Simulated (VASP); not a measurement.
Computed with PBE GGA, VASP's PBE PAW potentials (set 64) (plane waves; VASP 6.6.1).

VASP input:

**POSCAR**
```
Zn36O36
1
    9.8517776685     0.0000000000     0.0000000000
   -4.9258888341     8.5318886664     0.0000000000
    0.0000000000     0.0000000000    10.5949139258
Zn O
36 36
Direct
  0.2222220000   0.1111110000   0.2502950000
  0.1111110000   0.2222220000   0.0002950000
  0.2222220000   0.1111110000   0.7502950000
  0.1111110000   0.2222220000   0.5002950000
  0.2222220000   0.4444440000   0.2502950000
  0.1111110000   0.5555560000   0.0002950000
  0.2222220000   0.4444440000   0.7502950000
  0.1111110000   0.5555560000   0.5002950000
  0.2222220000   0.7777780000   0.2502950000
  0.1111110000   0.8888890000   0.0002950000
  0.2222220000   0.7777780000   0.7502950000
  0.1111110000   0.8888890000   0.5002950000
  0.5555560000   0.1111110000   0.2502950000
  0.4444440000   0.2222220000   0.0002950000
  0.5555560000   0.1111110000   0.7502950000
  0.4444440000   0.2222220000   0.5002950000
  0.5555560000   0.4444440000   0.2502950000
  0.4444440000   0.5555560000   0.0002950000
  0.5555560000   0.4444440000   0.7502950000
  0.4444440000   0.5555560000   0.5002950000
  0.5555560000   0.7777780000   0.2502950000
  0.4444440000   0.8888890000   0.0002950000
  0.5555560000   0.7777780000   0.7502950000
  0.4444440000   0.8888890000   0.5002950000
  0.8888890000   0.1111110000   0.2502950000
  0.7777780000   0.2222220000   0.0002950000
  0.8888890000   0.1111110000   0.7502950000
  0.7777780000   0.2222220000   0.5002950000
  0.8888890000   0.4444440000   0.2502950000
  0.7777780000   0.5555560000   0.0002950000
  0.8888890000   0.4444440000   0.7502950000
  0.7777780000   0.5555560000   0.5002950000
  0.8888890000   0.7777780000   0.2502950000
  0.7777780000   0.8888890000   0.0002950000
  0.8888890000   0.7777780000   0.7502950000
  0.7777780000   0.8888890000   0.5002950000
  0.2222220000   0.1111110000   0.4398600000
  0.1111110000   0.2222220000   0.1898600000
  0.2222220000   0.1111110000   0.9398600000
  0.1111110000   0.2222220000   0.6898600000
  0.2222220000   0.4444440000   0.4398600000
  0.1111110000   0.5555560000   0.1898600000
  0.2222220000   0.4444440000   0.9398600000
  0.1111110000   0.5555560000   0.6898600000
  0.2222220000   0.7777780000   0.4398600000
  0.1111110000   0.8888890000   0.1898600000
  0.2222220000   0.7777780000   0.9398600000
  0.1111110000   0.8888890000   0.6898600000
  0.5555560000   0.1111110000   0.4398600000
  0.4444440000   0.2222220000   0.1898600000
  0.5555560000   0.1111110000   0.9398600000
  0.4444440000   0.2222220000   0.6898600000
  0.5555560000   0.4444440000   0.4398600000
  0.4444440000   0.5555560000   0.1898600000
  0.5555560000   0.4444440000   0.9398600000
  0.4444440000   0.5555560000   0.6898600000
  0.5555560000   0.7777780000   0.4398600000
  0.4444440000   0.8888890000   0.1898600000
  0.5555560000   0.7777780000   0.9398600000
  0.4444440000   0.8888890000   0.6898600000
  0.8888890000   0.1111110000   0.4398600000
  0.7777780000   0.2222220000   0.1898600000
  0.8888890000   0.1111110000   0.9398600000
  0.7777780000   0.2222220000   0.6898600000
  0.8888890000   0.4444440000   0.4398600000
  0.7777780000   0.5555560000   0.1898600000
  0.8888890000   0.4444440000   0.9398600000
  0.7777780000   0.5555560000   0.6898600000
  0.8888890000   0.7777780000   0.4398600000
  0.7777780000   0.8888890000   0.1898600000
  0.8888890000   0.7777780000   0.9398600000
  0.7777780000   0.8888890000   0.6898600000
```

**KPOINTS**
```
Automatic mesh
0
Gamma
1 1 1
0 0 0
```

**INCAR**
```
# general
SYSTEM  = Zn36O36
PREC    = Normal
ENCUT   = 400
LREAL   = Auto
LASPH   = .TRUE.
SYMPREC = 1E-4

# electronic loop
EDIFF   = 1E-5
NELM    = 100
NELMIN  = 4
ALGO    = Fast
LMAXMIX = 4

# smearing
ISMEAR  = 0
SIGMA   = 0.05

# functional
GGA     = PE

# ions
IBRION  = 2
NSW     = 60
ISIF    = 2
EDIFFG  = -0.03

# output
LWAVE   = .TRUE.
LCHARG  = .FALSE.
```

POTCAR, in this order: Zn O (PBE.64 set). Program: vasp_gam.

Output of the run:

OSZICAR:
```
       N       E                     dE             d eps       ncg     rms          rms(c)
DAV:   1     0.107144878838E+05    0.10714E+05   -0.25076E+05   780   0.232E+03
DAV:   2     0.234872775926E+04   -0.83658E+04   -0.79867E+04   780   0.667E+02
DAV:   3    -0.414401848881E+02   -0.23902E+04   -0.22205E+04   801   0.281E+02
DAV:   4    -0.367061249400E+03   -0.32562E+03   -0.31786E+03   867   0.112E+02
DAV:   5    -0.378419349281E+03   -0.11358E+02   -0.11273E+02   876   0.204E+01    0.607E+01
RMM:   6    -0.319342160419E+03    0.59077E+02   -0.21408E+02   780   0.216E+01    0.448E+01
RMM:   7    -0.320361848943E+03   -0.10197E+01   -0.30346E+01   780   0.118E+01    0.181E+01
RMM:   8    -0.319925135226E+03    0.43671E+00   -0.46330E+00   780   0.413E+00    0.118E+01
RMM:   9    -0.319930890249E+03   -0.57550E-02   -0.17164E+00   780   0.336E+00    0.150E+00
RMM:  10    -0.319907947231E+03    0.22943E-01   -0.61875E-01   791   0.103E+00    0.643E-01
RMM:  11    -0.319918277643E+03   -0.10330E-01   -0.10110E-01   783   0.705E-01    0.341E-01
RMM:  12    -0.319921960102E+03   -0.36825E-02   -0.29524E-02   801   0.243E-01    0.224E-01
RMM:  13    -0.319922009156E+03   -0.49054E-04   -0.11921E-02   780   0.120E-01    0.220E-01
RMM:  14    -0.319922064549E+03   -0.55393E-04   -0.20736E-03   810   0.862E-02    0.981E-02
RMM:  15    -0.319921928158E+03    0.13639E-03   -0.79385E-04   778   0.458E-02    0.247E-02
RMM:  16    -0.319921941650E+03   -0.13492E-04   -0.14008E-04   624   0.178E-02    0.220E-02
RMM:  17    -0.319921941888E+03   -0.23858E-06   -0.26722E-05   511   0.940E-03
   1 F= -.31992194E+03 E0= -.31992194E+03  d E =-.319922E+03
```

**OUTCAR**
```
------------------------ aborting loop because EDIFF is reached ----------------------------------------
  FORCE on cell =-STRESS in cart. coord.  units (eV):
  Direction    XX          YY          ZZ          XY          YZ          ZX
  --------------------------------------------------------------------------------------
  Total      -19.1858455    -19.1858407    -25.4908899     -0.0000000     -0.0000000      0.0000000
  in kB      -34.5171007    -34.5170921    -45.8604556     -0.0000000     -0.0000000      0.0000000
  external PRESSURE =     -38.2982161 kB  Pullay stress =       0.0000000 kB
  volume of cell :      890.55
      direct lattice vectors                 reciprocal lattice vectors
     9.851777669  0.000000000  0.000000000     0.101504524  0.058603671  0.000000000
    -4.925888834  8.531888666  0.000000000     0.000000000  0.117207343  0.000000000
     0.000000000  0.000000000 10.594913926     0.000000000  0.000000000  0.094384910
  FREE ENERGIE OF THE ION-ELECTRON SYSTEM (eV)
  ---------------------------------------------------
  free  energy   TOTEN  =      -319.9219418885 eV

  energy  without entropy=     -319.9219418885  energy(sigma->0) =     -319.92194189

 reached required accuracy - stopping structural energy minimisation
```
(Selected blocks of OUTCAR.)

At this cut-off the stress carries a Pulay error, which pulls relaxed volumes low. The supercell is sampled at Γ alone, which is coarse: total energies, pressure and levels can be off, energies of defects by several tenths of an eV.

The cell is a 3×3×2 supercell of wurtzite ZnO, the stable phase at ambient conditions, without defects.
